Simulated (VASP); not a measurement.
OSZICAR of a VASP run on Ga36N35O:

**OSZICAR**
```
...
RMM:  12    -0.421529025333E+03   -0.41874E-02   -0.11441E-02   737   0.235E-01    0.231E-01
RMM:  13    -0.421528165216E+03    0.86012E-03   -0.33637E-03   741   0.108E-01    0.695E-02
RMM:  14    -0.421528199779E+03   -0.34563E-04   -0.21227E-03   747   0.767E-02    0.273E-02
RMM:  15    -0.421528225956E+03   -0.26177E-04   -0.31170E-04   749   0.323E-02    0.145E-02
RMM:  16    -0.421528234744E+03   -0.87881E-05   -0.95321E-05   699   0.179E-02
   1 F= -.42152823E+03 E0= -.42152823E+03  d E =-.421528E+03  mag=     1.0000
       N       E                     dE             d eps       ncg     rms          rms(c)
DAV:   1    -0.421616458672E+03   -0.88233E-01   -0.83303E+01   800   0.225E+01    0.208E+00
RMM:   2    -0.421771347343E+03   -0.15489E+00   -0.19035E+00   737   0.290E+00    0.874E-01
RMM:   3    -0.421778098466E+03   -0.67511E-02   -0.24952E-01   777   0.103E+00    0.599E-01
RMM:   4    -0.421773263487E+03    0.48350E-02   -0.46168E-02   748   0.439E-01    0.249E-01
RMM:   5    -0.421774159155E+03   -0.89567E-03   -0.15220E-02   850   0.221E-01    0.111E-01
RMM:   6    -0.421774237531E+03   -0.78377E-04   -0.17334E-03   755   0.885E-02    0.650E-02
RMM:   7    -0.421774284798E+03   -0.47266E-04   -0.59281E-04   825   0.437E-02    0.289E-02
RMM:   8    -0.421774282810E+03    0.19872E-05   -0.11136E-04   736   0.213E-02    0.141E-02
RMM:   9    -0.421774287043E+03   -0.42322E-05   -0.43783E-05   572   0.123E-02
   2 F= -.42177429E+03 E0= -.42177429E+03  d E =-.246052E+00  mag=     1.0000
       N       E                     dE             d eps       ncg     rms          rms(c)
DAV:   1    -0.421786287545E+03   -0.12005E-01   -0.38236E+00   800   0.490E+00    0.413E-01
RMM:   2    -0.421792885985E+03   -0.65984E-02   -0.82828E-02   737   0.604E-01    0.183E-01
RMM:   3    -0.421793108450E+03   -0.22247E-03   -0.10661E-02   779   0.208E-01    0.116E-01
RMM:   4    -0.421792860873E+03    0.24758E-03   -0.22203E-03   743   0.946E-02    0.374E-02
RMM:   5    -0.421792908133E+03   -0.47259E-04   -0.58746E-04   854   0.433E-02    0.206E-02
RMM:   6    -0.421792909395E+03   -0.12621E-05   -0.63635E-05   648   0.168E-02
   3 F= -.42179291E+03 E0= -.42179291E+03  d E =-.264675E+00  mag=     1.0000
       N       E                     dE             d eps       ncg     rms          rms(c)
DAV:   1    -0.421808888682E+03   -0.15981E-01   -0.67354E+00   768   0.647E+00    0.546E-01
RMM:   2    -0.421821896002E+03   -0.13007E-01   -0.16016E-01   737   0.800E-01    0.224E-01
RMM:   3    -0.421822384653E+03   -0.48865E-03   -0.18163E-02   780   0.277E-01    0.156E-01
RMM:   4    -0.421821910668E+03    0.47398E-03   -0.36214E-03   739   0.125E-01    0.531E-02
RMM:   5    -0.421821966101E+03   -0.55432E-04   -0.85075E-04   843   0.554E-02    0.296E-02
RMM:   6    -0.421821964790E+03    0.13108E-05   -0.14924E-04   740   0.236E-02    0.167E-02
RMM:   7    -0.421821967928E+03   -0.31381E-05   -0.36208E-05   519   0.111E-02
   4 F= -.42182197E+03 E0= -.42182197E+03  d E =-.290585E-01  mag=     1.0000
       N       E                     dE             d eps       ncg     rms          rms(c)
DAV:   1    -0.421822053467E+03   -0.88677E-04   -0.41626E-02   896   0.506E-01    0.438E-02
RMM:   2    -0.421822135540E+03   -0.82073E-04   -0.98711E-04   736   0.624E-02    0.177E-02
RMM:   3    -0.421822140143E+03   -0.46038E-05   -0.11676E-04   682   0.221E-02    0.123E-02
RMM:   4    -0.421822137738E+03    0.24060E-05   -0.21708E-05   464   0.987E-03
   5 F= -.42182214E+03 E0= -.42182214E+03  d E =-.292283E-01  mag=     1.0000
       N       E                     dE             d eps       ncg     rms          rms(c)
DAV:   1    -0.421827189349E+03   -0.50492E-02   -0.18146E+00   736   0.324E+00    0.262E-01
RMM:   2    -0.421830765236E+03   -0.35759E-02   -0.40753E-02   737   0.378E-01    0.932E-02
RMM:   3    -0.421830963715E+03   -0.19848E-03   -0.41659E-03   787   0.132E-01    0.657E-02
RMM:   4    -0.421830899197E+03    0.64518E-04   -0.64743E-04   746   0.530E-02    0.273E-02
RMM:   5    -0.421830908938E+03   -0.97404E-05   -0.15794E-04   786   0.247E-02    0.122E-02
RMM:   6    -0.421830909574E+03   -0.63675E-06   -0.25575E-05   479   0.103E-02
   6 F= -.42183091E+03 E0= -.42183091E+03  d E =-.877184E-02  mag=     1.0000
       N       E                     dE             d eps       ncg     rms          rms(c)
DAV:   1    -0.421831013406E+03   -0.10447E-03   -0.77214E-01   784   0.211E+00    0.172E-01
RMM:   2    -0.421832541886E+03   -0.15285E-02   -0.17409E-02   737   0.247E-01    0.616E-02
RMM:   3    -0.421832626630E+03   -0.84743E-04   -0.17846E-03   786   0.863E-02    0.432E-02
RMM:   4    -0.421832600064E+03    0.26566E-04   -0.28119E-04   748   0.348E-02    0.181E-02
RMM:   5    -0.421832604255E+03   -0.41911E-05   -0.66764E-05   628   0.162E-02
   7 F= -.42183260E+03 E0= -.42183260E+03  d E =-.104665E-01  mag=     1.0000
       N       E                     dE             d eps       ncg     rms          rms(c)
DAV:   1    -0.421835224177E+03   -0.26241E-02   -0.14240E+00   736   0.294E+00    0.210E-01
RMM:   2    -0.421837700274E+03   -0.24761E-02   -0.28621E-02   737   0.340E-01    0.808E-02
RMM:   3    -0.421837903571E+03   -0.20330E-03   -0.35065E-03   809   0.121E-01    0.603E-02
RMM:   4    -0.421837846189E+03    0.57382E-04   -0.49956E-04   746   0.475E-02    0.243E-02
RMM:   5    -0.421837850776E+03   -0.45863E-05   -0.13279E-04   751   0.232E-02    0.107E-02
RMM:   6    -0.421837851441E+03   -0.66539E-06   -0.24132E-05   477   0.967E-03
   8 F= -.42183785E+03 E0= -.42183785E+03  d E =-.524719E-02  mag=     1.0000
       N       E                     dE             d eps       ncg     rms          rms(c)
DAV:   1    -0.421837978613E+03   -0.12784E-03   -0.37280E-01   792   0.151E+00    0.108E-01
RMM:   2    -0.421838634026E+03   -0.65541E-03   -0.75352E-03   737   0.175E-01    0.419E-02
RMM:   3    -0.421838689352E+03   -0.55326E-04   -0.93440E-04   810   0.624E-02    0.312E-02
RMM:   4    -0.421838674899E+03    0.14453E-04   -0.13339E-04   731   0.244E-02    0.131E-02
RMM:   5    -0.421838675813E+03   -0.91419E-06   -0.32760E-05   497   0.119E-02
   9 F= -.42183868E+03 E0= -.42183868E+03  d E =-.607156E-02  mag=     1.0000
       N       E                     dE             d eps       ncg     rms          rms(c)
DAV:   1    -0.421838938257E+03   -0.26336E-03   -0.15452E+00   736   0.310E+00    0.218E-01
RMM:   2    -0.421841615882E+03   -0.26776E-02   -0.30930E-02   737   0.362E-01    0.847E-02
RMM:   3    -0.421841847702E+03   -0.23182E-03   -0.39962E-03   814   0.129E-01    0.631E-02
RMM:   4    -0.421841776544E+03    0.71157E-04   -0.57166E-04   746   0.511E-02    0.240E-02
RMM:   5    -0.421841782356E+03   -0.58121E-05   -0.14946E-04   765   0.244E-02    0.113E-02
RMM:   6    -0.421841782335E+03    0.21737E-07   -0.26582E-05   480   0.102E-02
  10 F= -.42184178E+03 E0= -.42184178E+03  d E =-.310652E-02  mag=     1.0000
       N       E                     dE             d eps       ncg     rms          rms(c)
DAV:   1    -0.421841783788E+03   -0.14319E-05   -0.14322E-04   768   0.297E-02    0.442E-03
RMM:   2    -0.421841784025E+03   -0.23680E-06   -0.52572E-06   447   0.541E-03    0.233E-03
RMM:   3    -0.421841784089E+03   -0.64272E-07   -0.10495E-06   356   0.238E-03    0.115E-03
RMM:   4    -0.421841784114E+03   -0.24786E-07   -0.20208E-07   200   0.149E-03
  11 F= -.42184178E+03 E0= -.42184178E+03  d E =-.310830E-02  mag=     1.0000
       N       E                     dE             d eps       ncg     rms          rms(c)
DAV:   1    -0.421841751876E+03    0.32213E-04   -0.56689E-01   752   0.184E+00    0.139E-01
RMM:   2    -0.421842820483E+03   -0.10686E-02   -0.12234E-02   737   0.222E-01    0.547E-02
RMM:   3    -0.421842890732E+03   -0.70248E-04   -0.13903E-03   807   0.781E-02    0.387E-02
RMM:   4    -0.421842865390E+03    0.25342E-04   -0.21263E-04   747   0.310E-02    0.143E-02
RMM:   5    -0.421842867365E+03   -0.19745E-05   -0.50299E-05   564   0.142E-02
  12 F= -.42184287E+03 E0= -.42184287E+03  d E =-.108325E-02  mag=     1.0000
       N       E                     dE             d eps       ncg     rms          rms(c)
DAV:   1    -0.421842878211E+03   -0.12820E-04   -0.98616E-03   872   0.243E-01    0.180E-02
RMM:   2    -0.421842895319E+03   -0.17109E-04   -0.20228E-04   704   0.283E-02    0.689E-03
RMM:   3    -0.421842895845E+03   -0.52533E-06   -0.18615E-05   451   0.963E-03    0.462E-03
RMM:   4    -0.421842895460E+03    0.38499E-06   -0.30533E-06   414   0.377E-03
  13 F= -.42184290E+03 E0= -.42184290E+03  d E =-.111135E-02  mag=     1.0000
       N       E                     dE             d eps       ncg     rms          rms(c)
DAV:   1    -0.421842754290E+03    0.14155E-03   -0.36450E-01   752   0.149E+00    0.114E-01
RMM:   2    -0.421843458022E+03   -0.70373E-03   -0.80253E-03   736   0.182E-01    0.448E-02
RMM:   3    -0.421843501547E+03   -0.43524E-04   -0.92485E-04   803   0.641E-02    0.320E-02
RMM:   4    -0.421843480915E+03    0.20632E-04   -0.15116E-04   744   0.265E-02    0.109E-02
RMM:   5    -0.421843482257E+03   -0.13420E-05   -0.32770E-05   489   0.118E-02
  14 F= -.42184348E+03 E0= -.42184348E+03  d E =-.586797E-03  mag=     1.0000
       N       E                     dE             d eps       ncg     rms          rms(c)
DAV:   1    -0.421843489251E+03   -0.83362E-05   -0.15465E-02   784   0.307E-01    0.230E-02
RMM:   2    -0.421843517121E+03   -0.27870E-04   -0.32213E-04   735   0.361E-02    0.875E-03
RMM:   3    -0.421843518247E+03   -0.11259E-05   -0.31798E-05   522   0.125E-02    0.589E-03
RMM:   4    -0.421843517591E+03    0.65569E-06   -0.52673E-06   443   0.500E-03
  15 F= -.42184352E+03 E0= -.42184352E+03  d E =-.622132E-03  mag=     1.0000
```

Which electronic solver shows in the log?

Both blocked Davidson (DAV) and RMM-DIIS (RMM): Davidson opens each ionic step, and RMM-DIIS then takes over. The INCAR had ALGO = Fast.

How was spin treated?

Collinear spin (ISPIN = 2): the summary line carries one mag value, 1.00 μB in the cell.

Can the final energy be trusted as converged?

Self-consistency was reached. It stopped with EDIFF = 1E-5, NELM = 100, NSW = 60 and EDIFFG = -0.03 after 15 ionic steps (PBE GGA, plane waves, VASP's PBE PAW potentials (set 64)).  The cell is charged, with a uniform compensating background. The supercell is sampled at Γ alone, which is coarse: total energies, pressure and levels can be off, energies of defects by several tenths of an eV.

The cell is a supercell with a defect, built from GaN (wurtzite): O_N, charge -2. The total moment is imposed (NUPDOWN), so this need not be the lowest spin state.
